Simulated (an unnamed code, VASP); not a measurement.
# Hf2Sc (Hf-Sc-Hf stack, (111) layers) in two plane-wave programs, part 2 of 2

Aim: how closely do two programs agree when they are given the same cell, functional and k mesh? Of the first pair: The structure shown is the start of the unnamed-code relaxation below; VASP solves that cell, so the two are compared at the walk's first step.

VASP 6.6.1 and the unnamed code.

So far. Step 3 (VASP: single point, PBE, start cell, pair 1): The run ends at a pressure of -2.26 GPa, with forces up to 0.48 eV/Å. Step 6 (VASP: single point, PBE, relaxed cell, pair 2): The run ends at a pressure of -0.06 GPa, with forces up to 0.0067 eV/Å.

### 7. Side by side

What differs besides the data sets and the points named for the pairs above, as far as they apply: the data sets hold 63 valence electrons in the unnamed code (on its PAW soft_1 files) and 31 in VASP. Total energies have different zeros and are not compared.

The largest component of a force difference here is 7 meV/Å. Where the cell holds vacuum, a pressure given here is an average over it and none of the material.

### 8. The unnamed code: relaxation, PBE

This run makes the geometry at which the two programs are then compared.

The structure compared here is the end of the unnamed-code relaxation.

Contents of input.yaml:

```yaml
crystal:
  lattice:
    - [3.0891307046, 0.0, 0.0]
    - [-1.5445653523, 2.6752656658, 0.0]
    - [0.0, 0.0, 34.5236769039]
  atoms:
    - { symbol: Hf, position: [0.0, 0.0, 0.1610057826] }
    - { symbol: Sc, position: [0.3333333333, 0.6666666667, 0.2369654896] }
    - { symbol: Hf, position: [0.6666666667, 0.3333333333, 0.3129251965] }
  periodic: [true, true, false]
kpoints:
  mp_grid: { grid: [12, 12, 1] }
hamiltonian:
  xc: pbe
  pseudopotentials: { kind: paw, paw: { folder: soft_1 } }
scf:
  occupations: { method: methfessel_paxton, width: 0.2 }
output:
  forces: true
  stress: true
  eigenvalues: true
relax:
  adjacent_minimum: "off"
  f_tol: 0.001
  max_steps: 60
  cell: { stress_2d_tol: 0.002 }
```

Started as:

```bash
> dft run input.yaml --threads 4 --pin off --max-ram 12288MiB --backend cpu --events-out ev --progress --plain --runs-dir out
```

Numbers of over 12 decimals in the logs are rounded to 6 here.

Log:

```text
[...]
Crystal: 3 atoms, lattice volume = 285.312 Å³
Basis set: ecut = 420 eV, 5551 PW (Γ), exchange–correlation on 48×48×480 points (8 copies of the dense FFT grid, shifted against one another)
Bands: 38, of which v1, the nominal top of the filled ones, is band 32 counted from 1 (31 counted from 0)
Symmetry: 12 space group operations
[...]
k-points: 19 of 144
[...]
--- Relaxed structure (4 steps of the walk, 4 accepted, 1 SCFs on fresh bases) ---
[...]
cell:  # Å, volume = 285.0594 Å³
    - [3.087762, 0.0, 0.0]
    - [-1.543881, 2.674080, 0.0]
    - [0.0, 0.0, 34.5236769039]
  atoms:
    - { symbol: Hf, position: [0, 0, 0.161057] }
    - { symbol: Sc, position: [0.333333, 0.666667, 0.236965] }
    - { symbol: Hf, position: [0.666667, 0.333333, 0.312874] }
[key lines of the parts left out:]
SCF converged after 9 iterations
Free energy (F): -33578.002252 eV
Fermi energy:    -4.370012 eV
P = ½ c Tr σ = -0.0015 N/m
```

The job ended after 18 s (4 threads of Arm Neoverse V2, shared host; peak memory 0.76 GiB).

### 9. VASP: single point, PBE, relaxed cell, pair 3

The same cell, functional, mesh and smearing now go to VASP, with its own data sets.

Contents of INCAR:

```
SYSTEM = Hf2Sc
PREC = Accurate
ENCUT = 400
EDIFF = 1E-06
NELM = 120
ISMEAR = 1
SIGMA = 0.2
LREAL = .FALSE.
ALGO = Normal
GGA = PE
NBANDS = 21
LASPH = .TRUE.
LORBIT = 11
LWAVE = .FALSE.
LCHARG = .FALSE.
ISIF = 2
LDIPOL = .TRUE.
IDIPOL = 3
DIPOL = 0.5 0.5 0.237
LVHAR = .TRUE.
GGA_COMPAT = .FALSE.
NELMDL = -8
KPAR = 2
```

Contents of POSCAR:

```
Hf2Sc
1.0
    3.0877620723      0.0000000000      0.0000000000
   -1.5438810361      2.6740803954      0.0000000000
    0.0000000000      0.0000000000     34.5236769039
Hf Sc
2 1
Direct
    0.0000000000      0.0000000000      0.1610566476
    0.6666666667      0.3333333333      0.3128743315
    0.3333333333      0.6666666667      0.2369654896
```

Contents of KPOINTS:

```
Automatic mesh
0
Gamma
12 12 1
0 0 0
```

PAW data sets: Hf_pv and Sc_sv (PBE family, release 64).

Started as:

```bash
> mpirun -np 2 vasp_std
```

Log:

```text
[... set-up lines as in an earlier step ...]
 entering main loop
       N       E                     dE             d eps       ncg     rms          rms(c)
DAV:   1     0.172584609340E+03    0.17258E+03   -0.14822E+04  1230   0.922E+02
DAV:   2    -0.126267597179E+02   -0.18521E+03   -0.17797E+03   933   0.331E+02
DAV:   3    -0.252654863984E+02   -0.12639E+02   -0.11659E+02  1160   0.752E+01
DAV:   4    -0.262178179560E+02   -0.95233E+00   -0.88108E+00  1179   0.166E+01
[...]
DAV:  29    -0.238639372254E+02   -0.37021E-05   -0.23512E-07   642   0.494E-03    0.393E-03
DAV:  30    -0.238639389760E+02   -0.17506E-05   -0.20332E-07   582   0.473E-03    0.160E-03
DAV:  31    -0.238639397975E+02   -0.82144E-06   -0.12873E-07   579   0.298E-03
   1 F= -.23863940E+02 E0= -.23857151E+02  d E =-.203670E-01
```

Parts of OUTCAR (step 9):

```text
  Total       -0.1253899     -0.1253899     -0.0817370     -0.0000000      0.0000000     -0.0000000
  in kB       -0.7047547     -0.7047547     -0.4594028     -0.0000000      0.0000000     -0.0000000
  external PRESSURE =      -0.6229707 kB  Pullay stress =       0.0000000 kB

 POSITION                                       TOTAL-FORCE (eV/Angst)
 -----------------------------------------------------------------------------------
      0.00000      0.00000      5.56027         0.000000      0.000000      0.007231
      1.54388      0.89136     10.80157        -0.000000     -0.000000     -0.007231
     -0.00000      1.78272      8.18092         0.000000      0.000000      0.000000
 -----------------------------------------------------------------------------------
    total drift:                                0.000000     -0.000000     -0.000104

  FREE ENERGIE OF THE ION-ELECTRON SYSTEM (eV)
  ---------------------------------------------------
  free  energy   TOTEN  =       -23.8639397975 eV

  energy  without entropy=      -23.8435727771  energy(sigma->0) =      -23.85715079

[... 1 part as in an earlier step ...]

[... 2 further parts left out ...]
[key lines of the parts left out:]
E-fermi :  -2.1780
```

The run ends at a pressure of -0.06 GPa, with forces up to 0.0072 eV/Å.

### 10. Side by side

What differs besides the data sets and the points named for the pairs above, as far as they apply: the data sets hold 63 valence electrons in the unnamed code (on its PAW soft_1 files) and 31 in VASP. Total energies have different zeros and are not compared.

The largest component of a force difference here is 7 meV/Å. Where the cell holds vacuum, a pressure given here is an average over it and none of the material.

### 11. Summary of results

```
r.m.s. force difference (single point, PBE, start cell, pair 1)   : 1.8 % of the r.m.s. force
r.m.s. force difference (single point, PBE, relaxed cell, pair 2) : 3.2 meV/Å
r.m.s. force difference (single point, PBE, relaxed cell, pair 3) : 3.4 meV/Å
```

What this shows: The r.m.s. force difference is 1.8 % of the r.m.s. force (single point, PBE, start cell, pair 1), within the 3 % picked in this series as the mark of a large difference. The data sets hold unlike numbers of valence electrons (63 in the unnamed code and 31 in VASP), so part of the differences may come from the potentials. How closely two codes agree says nothing of how well the functional describes the real material.

[Lines on the potential files, build, host, timing and source positions are cut from VASP's logs without a mark.]

[Logs are printed without paths, hosts, clocks, repeated set-up lines and the standing remarks that a program may print on its own settings, such as how far it seeks lower states.]

[Hosts, paths, dates, database ids (printed as entryN), source tags and the programs' standing remarks are cut or masked in the printed files.]

[VASP runs that did not converge can be left out without a line of their own.]
